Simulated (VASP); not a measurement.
# Ni5C2 in VASP: a series of runs

The runs below take Ni5C2 through single point, with vdW-DF, vdW-DF2, optB88-vdW.

Everything below comes from runs of VASP 6.6.1. Logs are shortened: lines on timing, memory, paths and dates and some standing lists are left out, and cuts for length are marked.

**1. The slab as given**

The cell holds a slab with vacuum, 7 atoms: a = 2.492 Å, b = 2.492 Å, c = 24.136 Å, α = 90.00°, β = 90.00°, γ = 120.00°.

The cell was built by a generator and needn't be a form met in nature.

**2. Single point, vdW-DF, collinear spin, ferromagnetic start**

INCAR

```
SYSTEM = Ni5C2
PREC = Accurate
ENCUT = 520
EDIFF = 1E-6
ISMEAR = -1
SIGMA = 0.05
LREAL = .False.
LASPH = .True.
NELM = 100
ALGO = Fast
ISIF = 2
LWAVE = .False.
LCHARG = .False.
ISPIN = 2
MAGMOM = 1 1 1 1 1 0 0
LORBIT = 11
LMAXMIX = 4
GGA = RE
LUSE_VDW = .True.
AGGAC = 0.0
NBANDS = 42
```

KPOINTS

```
Automatic mesh
0
Gamma
  12 12 1
  0 0 0
```

POSCAR

```
Ni5C2
1.0
    2.4920000000      0.0000000000      0.0000000000
   -1.2460000000      2.1581353062      0.0000000000
    0.0000000000      0.0000000000     24.1360000000
Ni C
5 2
Direct
    0.0000000000      0.0000000000      0.2693072589
    0.3333333333      0.6666666667      0.3535797149
    0.6666666667      0.3333333333      0.4378521710
    0.0000000000      0.0000000000      0.5221246271
    0.3333333333      0.6666666667      0.6063970832
    0.3333333333      0.6666666667      0.7306927411
    0.6666666667      0.3333333333      0.7306927411
```

Potentials or basis: VASP PAW PBE potentials, release 64 (Ni, C).

On the command line:

```bash
> cat potpaw_PBE.64/Ni/POTCAR potpaw_PBE.64/C/POTCAR > POTCAR
> mpirun -np 1 vasp_std > vasp.out
```

OUTCAR:

```text
SYSTEM = Ni5C2
   PREC = Accurate
   ENCUT = 520
   EDIFF = 1E-6
   ISMEAR = -1
   LREAL = .False.
   LASPH = .True.
   NELM = 100
   ISIF = 2
   ISPIN = 2
   LORBIT = 11
   GGA = RE

 ion  position               nearest neighbor table
   1  0.000  0.000  0.269-   2 2.49   2 2.49   2 2.49
   2  0.333  0.667  0.354-   1 2.49   1 2.49   1 2.49   3 2.49   3 2.49   3 2.49
   3  0.667  0.333  0.438-   2 2.49   4 2.49   2 2.49   4 2.49   4 2.49   2 2.49
   4  0.000  0.000  0.522-   3 2.49   5 2.49   3 2.49   5 2.49   3 2.49   5 2.49
   5  0.333  0.667  0.606-   4 2.49   4 2.49   4 2.49
   6  0.333  0.667  0.731-   7 1.44   7 1.44   7 1.44
   7  0.667  0.333  0.731-   6 1.44   6 1.44   6 1.44

  LATTYP: Found a hexagonal cell.
 ALAT       =     2.4920000000
 C/A-ratio  =     9.6853932584

  Lattice vectors:

 A1 = (   2.4920000000,   0.0000000000,   0.0000000000)
 A2 = (  -1.2460000000,   2.1581353062,   0.0000000000)
 A3 = (   0.0000000000,   0.0000000000,  24.1360000000)

Analysis of symmetry for initial positions (statically):
=====================================================================
 Subroutine PRICEL returns:
 Original cell was already a primitive cell.

 Routine SETGRP: Setting up the symmetry group for a
 hexagonal supercell.

 Subroutine GETGRP returns: Found  6 space group operations
 (whereof  6 operations were pure point group operations)
 out of a pool of 24 trial point group operations.

The static configuration has the point symmetry C_3v.

Analysis of symmetry for dynamics (positions and initial velocities):
=====================================================================
 Subroutine PRICEL returns:
 Original cell was already a primitive cell.

 Routine SETGRP: Setting up the symmetry group for a
 hexagonal supercell.

 Subroutine GETGRP returns: Found  6 space group operations
 (whereof  6 operations were pure point group operations)
 out of a pool of 24 trial point group operations.

The dynamic configuration has the point symmetry C_3v.

Analysis of structural, dynamic, and magnetic symmetry:
=====================================================================
 Subroutine PRICEL returns:
 Original cell was already a primitive cell.

 Routine SETGRP: Setting up the symmetry group for a
 hexagonal supercell.

 Subroutine GETGRP returns: Found  6 space group operations
 (whereof  6 operations were pure point group operations)
 out of a pool of 24 trial point group operations.

[... 147 lines left out ...]
 Free energy of the ion-electron system (eV)
  ---------------------------------------------------
  ext. energy  EPLUGINS =         0.00000000
  ---------------------------------------------------
  free energy    TOTEN  =       -23.46499562 eV

  energy without entropy =      -23.38952248  energy(sigma->0) =      -23.42725905

 E-fermi :   2.5229     XC(G=0):  -7.8194

 val. band max:        2.5087500209   @ k =   0.5000   0.0000   0.0000
 cond. band min:       2.5356896125   @ k =   0.4167   0.1667   0.0000
 fundamental gap:      0.0269395916
 Fermi energy:         2.5228695750

 spin component 1

 k-point     1 :       0.0000    0.0000    0.0000
  band No.  band energies     occupation
      1     -16.9270      1.00000
      2      -6.0033      1.00000
      3      -5.4111      1.00000
      4      -4.9046      1.00000
      5      -3.6641      1.00000
      6      -2.5462      1.00000
[... 825 lines left out ...]
     40      10.6558      0.00000
     41      11.7947      0.00000
 Fermi energy:         2.5228695750

 spin component 2

 k-point     1 :       0.0000    0.0000    0.0000
  band No.  band energies     occupation
      1     -16.9216      1.00000
      2      -6.0514      1.00000
      3      -5.4197      1.00000
      4      -4.9360      1.00000
      5      -3.6658      1.00000
      6      -2.3843      1.00000
[... 825 lines left out ...]
     40      10.8248      0.00000
     41      11.9859      0.00000
 [bands above 41 left out]

------------------------ aborting loop because EDIFF is reached ----------------------------------------

  FORCE on cell =-STRESS in cart. coord.  units (eV):
  Direction    XX          YY          ZZ          XY          YZ          ZX
  --------------------------------------------------------------------------------------
  -------------------------------------------------------------------------------------
  Total        0.5824266      0.5824266      1.9382908      0.0000000      0.0000000      0.0000000
  in kB        7.1888560      7.1888560     23.9242047      0.0000000      0.0000000      0.0000000
  external PRESSURE =      12.7673056 kB  Pullay stress =       0.0000000 kB

 VOLUME and BASIS-vectors are now :
 -----------------------------------------------------------------------------
  energy-cutoff  :      520.00
  volume of cell :      129.81
      direct lattice vectors                 reciprocal lattice vectors
     2.492000000  0.000000000  0.000000000     0.401284109  0.231681488  0.000000000
    -1.246000000  2.158135306  0.000000000     0.000000000  0.463362977  0.000000000
     0.000000000  0.000000000 24.136000000     0.000000000  0.000000000  0.041431886

 POSITION                                       TOTAL-FORCE (eV/Angst)
 -----------------------------------------------------------------------------------
      0.00000      0.00000      6.50000        -0.000000     -0.000000     -0.135765
     -0.00000      1.43876      8.53400        -0.000000     -0.000000     -0.104287
      1.24600      0.71938     10.56800         0.000000      0.000000      0.009423
      0.00000      0.00000     12.60200        -0.000000     -0.000000      0.089895
     -0.00000      1.43876     14.63600         0.000000      0.000000     -0.008137
     -0.00000      1.43876     17.63600        -0.000000      0.000000      0.032823
      1.24600      0.71938     17.63600        -0.000000      0.000000      0.116049
 -----------------------------------------------------------------------------------
    total drift:                                0.000001     -0.000001     -0.000019

  FREE ENERGIE OF THE ION-ELECTRON SYSTEM (eV)
  ---------------------------------------------------
  free  energy   TOTEN  =       -23.4649956191 eV

  energy  without entropy=      -23.3895224760  energy(sigma->0) =      -23.42725905

Total vdW correction in eV:     10.6659705

 total charge

# of ion       s       p       d       tot
------------------------------------------
    1        0.486   0.366   8.333   9.185
    2        0.491   0.478   8.346   9.315
    3        0.497   0.482   8.343   9.321
    4        0.490   0.479   8.345   9.314
    5        0.487   0.371   8.349   9.207
    6        0.860   1.765   0.000   2.624
    7        0.861   1.760   0.000   2.621
--------------------------------------------------
tot          4.171   5.701  41.715  51.588

 magnetization (x)

# of ion       s       p       d       tot
------------------------------------------
    1       -0.004  -0.022   0.698   0.672
    2       -0.008  -0.026   0.716   0.683
    3       -0.006  -0.024   0.692   0.662
    4       -0.008  -0.025   0.719   0.686
    5       -0.003  -0.022   0.686   0.662
    6       -0.000  -0.001   0.000  -0.001
    7        0.000   0.006   0.000   0.006
--------------------------------------------------
tot         -0.028  -0.114   3.511   3.369
```

stdout:

```text
POSCAR found type information on POSCAR NiC
 POSCAR found :  2 types and       7 ions
 scaLAPACK will be used
 -----------------------------------------------------------------------------
|                                                                             |
|                                                                             |
|     You have switched on vdW-DFT.                                           |
[... 16 lines left out ...]
 -----------------------------------------------------------------------------

 LDA part: xc-table for (Slater+PW92), standard interpolation
 POSCAR, INCAR and KPOINTS ok, starting setup
 FFT: planning ... GRIDC
 FFT: planning ... GRID_SOFT
 FFT: planning ... GRID
 WAVECAR not read
 entering main loop
```

It took 10 min on 1 thread of AMD EPYC 9R45 (Zen 5), shared host; peak memory 0.74 GiB.

Results:

- Free energy: -23.4650 eV
- Largest force: 0.136 eV/Å
- Band gap on the k mesh: none (metal or under the smearing width)
- Net moment: 3.31 μB per cell
- Site moments: Ni +0.67, +0.68, +0.66, +0.69; C -0.00, +0.01 μB
- Valence electrons inside the program's atomic spheres: Ni 9.19, 9.31, 9.32, 9.21; C 2.62

Forces on the atoms (eV/Å):
```
Ni   0.000  0.000 -0.136
Ni   0.000  0.000 -0.104
Ni   0.000  0.000  0.009
Ni   0.000  0.000  0.090
Ni   0.000  0.000 -0.008
C    0.000  0.000  0.033
C    0.000  0.000  0.116
```

Caveat: the PAW data sets were made with another functional, which shifts forces and pressure a little.

**3. Single point, vdW-DF2, collinear spin, ferromagnetic start**

Edit INCAR of step 2 so:

```diff
@@ -17,5 +17,6 @@
 LMAXMIX = 4
-GGA = RE
+GGA = ML
 LUSE_VDW = .True.
 AGGAC = 0.0
+ZAB_VDW = -1.8867
 NBANDS = 42
```

KPOINTS is that of step 2.

POSCAR is that of step 2.

Potentials or basis: VASP PAW PBE potentials, release 64 (Ni, C).

On the command line:

```bash
> cat potpaw_PBE.64/Ni/POTCAR potpaw_PBE.64/C/POTCAR > POTCAR
> mpirun -np 1 vasp_std > vasp.out
```

OUTCAR:

```text
SYSTEM = Ni5C2
   PREC = Accurate
   ENCUT = 520
   EDIFF = 1E-6
   ISMEAR = -1
   LREAL = .False.
   LASPH = .True.
   NELM = 100
   ISIF = 2
   ISPIN = 2
   LORBIT = 11
   GGA = ML

 ion  position               nearest neighbor table
   1  0.000  0.000  0.269-   2 2.49   2 2.49   2 2.49
   2  0.333  0.667  0.354-   1 2.49   1 2.49   1 2.49   3 2.49   3 2.49   3 2.49
   3  0.667  0.333  0.438-   2 2.49   4 2.49   2 2.49   4 2.49   4 2.49   2 2.49
   4  0.000  0.000  0.522-   3 2.49   5 2.49   3 2.49   5 2.49   3 2.49   5 2.49
   5  0.333  0.667  0.606-   4 2.49   4 2.49   4 2.49
   6  0.333  0.667  0.731-   7 1.44   7 1.44   7 1.44
   7  0.667  0.333  0.731-   6 1.44   6 1.44   6 1.44

  LATTYP: Found a hexagonal cell.
 ALAT       =     2.4920000000
 C/A-ratio  =     9.6853932584

  Lattice vectors:

 A1 = (   2.4920000000,   0.0000000000,   0.0000000000)
 A2 = (  -1.2460000000,   2.1581353062,   0.0000000000)
 A3 = (   0.0000000000,   0.0000000000,  24.1360000000)

Analysis of symmetry for initial positions (statically):
=====================================================================
 Subroutine PRICEL returns:
 Original cell was already a primitive cell.

 Routine SETGRP: Setting up the symmetry group for a
 hexagonal supercell.

 Subroutine GETGRP returns: Found  6 space group operations
 (whereof  6 operations were pure point group operations)
 out of a pool of 24 trial point group operations.

The static configuration has the point symmetry C_3v.

Analysis of symmetry for dynamics (positions and initial velocities):
=====================================================================
 Subroutine PRICEL returns:
 Original cell was already a primitive cell.

 Routine SETGRP: Setting up the symmetry group for a
 hexagonal supercell.

 Subroutine GETGRP returns: Found  6 space group operations
 (whereof  6 operations were pure point group operations)
[... 187 lines left out ...]
      3      -5.4434      1.00000
      4      -4.9441      1.00000
      5      -3.7121      1.00000
      6      -2.5981      1.00000
[... 825 lines left out ...]
     40      10.6497      0.00000
     41      11.5625      0.00000
 Fermi energy:         2.4209156106

 spin component 2

 k-point     1 :       0.0000    0.0000    0.0000
  band No.  band energies     occupation
      1     -16.8437      1.00000
      2      -6.0794      1.00000
      3      -5.4413      1.00000
      4      -4.9605      1.00000
      5      -3.6943      1.00000
      6      -2.4318      1.00000
[... 825 lines left out ...]
     40      10.8266      0.00000
     41      11.7519      0.00000
 [bands above 41 left out]

------------------------ aborting loop because EDIFF is reached ----------------------------------------

  FORCE on cell =-STRESS in cart. coord.  units (eV):
  Direction    XX          YY          ZZ          XY          YZ          ZX
  --------------------------------------------------------------------------------------
  -------------------------------------------------------------------------------------
  Total        2.1138144      2.1138144      3.7250968      0.0000000      0.0000000      0.0000000
  in kB       26.0906825     26.0906825     45.9786416      0.0000000      0.0000000      0.0000000
  external PRESSURE =      32.7200022 kB  Pullay stress =       0.0000000 kB

 VOLUME and BASIS-vectors are now :
 -----------------------------------------------------------------------------
  energy-cutoff  :      520.00
  volume of cell :      129.81
      direct lattice vectors                 reciprocal lattice vectors
     2.492000000  0.000000000  0.000000000     0.401284109  0.231681488  0.000000000
    -1.246000000  2.158135306  0.000000000     0.000000000  0.463362977  0.000000000
     0.000000000  0.000000000 24.136000000     0.000000000  0.000000000  0.041431886

 POSITION                                       TOTAL-FORCE (eV/Angst)
 -----------------------------------------------------------------------------------
      0.00000      0.00000      6.50000         0.000000      0.000000     -0.334546
     -0.00000      1.43876      8.53400         0.000000      0.000000     -0.097090
      1.24600      0.71938     10.56800        -0.000000     -0.000000      0.011001
      0.00000      0.00000     12.60200        -0.000000     -0.000000      0.077074
     -0.00000      1.43876     14.63600        -0.000000     -0.000000      0.124057
     -0.00000      1.43876     17.63600         0.000000      0.000000      0.053257
      1.24600      0.71938     17.63600         0.000000      0.000000      0.166248
 -----------------------------------------------------------------------------------
    total drift:                                0.000001     -0.000001      0.000375

  FREE ENERGIE OF THE ION-ELECTRON SYSTEM (eV)
  ---------------------------------------------------
  free  energy   TOTEN  =       -24.6770692007 eV

  energy  without entropy=      -24.6009343977  energy(sigma->0) =      -24.63900180

Total vdW correction in eV:      9.9329688

 total charge

# of ion       s       p       d       tot
------------------------------------------
    1        0.490   0.360   8.357   9.207
    2        0.492   0.472   8.375   9.339
    3        0.499   0.475   8.372   9.346
    4        0.491   0.472   8.375   9.338
    5        0.492   0.366   8.376   9.234
    6        0.852   1.778   0.000   2.630
    7        0.853   1.774   0.000   2.627
--------------------------------------------------
tot          4.168   5.697  41.856  51.721

 magnetization (x)

# of ion       s       p       d       tot
------------------------------------------
    1       -0.002  -0.017   0.663   0.644
    2       -0.006  -0.022   0.683   0.654
    3       -0.004  -0.020   0.657   0.633
    4       -0.006  -0.021   0.683   0.656
    5       -0.001  -0.017   0.651   0.633
    6       -0.000  -0.002   0.000  -0.002
    7        0.001   0.007   0.000   0.008
--------------------------------------------------
tot         -0.019  -0.093   3.337   3.226
```

Wall time 10 min (1 thread of AMD EPYC 9R45 (Zen 5), shared host); peak memory 0.74 GiB.

Results:

| Quantity | Value |
| --- | --- |
| Free energy | -24.6771 eV |
| Largest force | 0.335 eV/Å |
| Band gap on the k mesh | none (metal or under the smearing width) |
| Net moment | 3.17 μB per cell |
| Site moments | Ni +0.64, +0.65, +0.63, +0.66; C -0.00, +0.01 μB |
| Valence electrons inside the program's atomic spheres | Ni 9.21, 9.34, 9.35, 9.23; C 2.63 |

Forces on the atoms (eV/Å):
```
Ni   0.000  0.000 -0.335
Ni   0.000  0.000 -0.097
Ni   0.000  0.000  0.011
Ni   0.000  0.000  0.077
Ni   0.000  0.000  0.124
C    0.000  0.000  0.053
C    0.000  0.000  0.166
```

Levels at points of the mesh, in eV from the Fermi level:
Spin up:
```csv
k point,band 28,band 29,band 30,band 31,band 32,band 33
"(0.00, 0.00, 0.00)",-0.93,-0.93,-0.64,-0.64,-0.55,-0.55
"(0.50, 0.00, 0.00)",-0.32,-0.32,0.62,1.34,1.90,2.47
```
Spin down:
| k point | band 24 | band 25 | band 26 | band 27 | band 28 | band 29 |
| --- | --- | --- | --- | --- | --- | --- |
| (0.00, 0.00, 0.00) | -0.73 | -0.73 | -0.61 | -0.61 | -0.37 | -0.37 |
| (0.50, 0.00, 0.00) | 0.14 | 0.20 | 0.24 | 0.31 | 0.42 | 0.44 |

Caveat: the PAW data sets were made with another functional, which shifts forces and pressure a little.

(Part 1 of 2 ends here.)
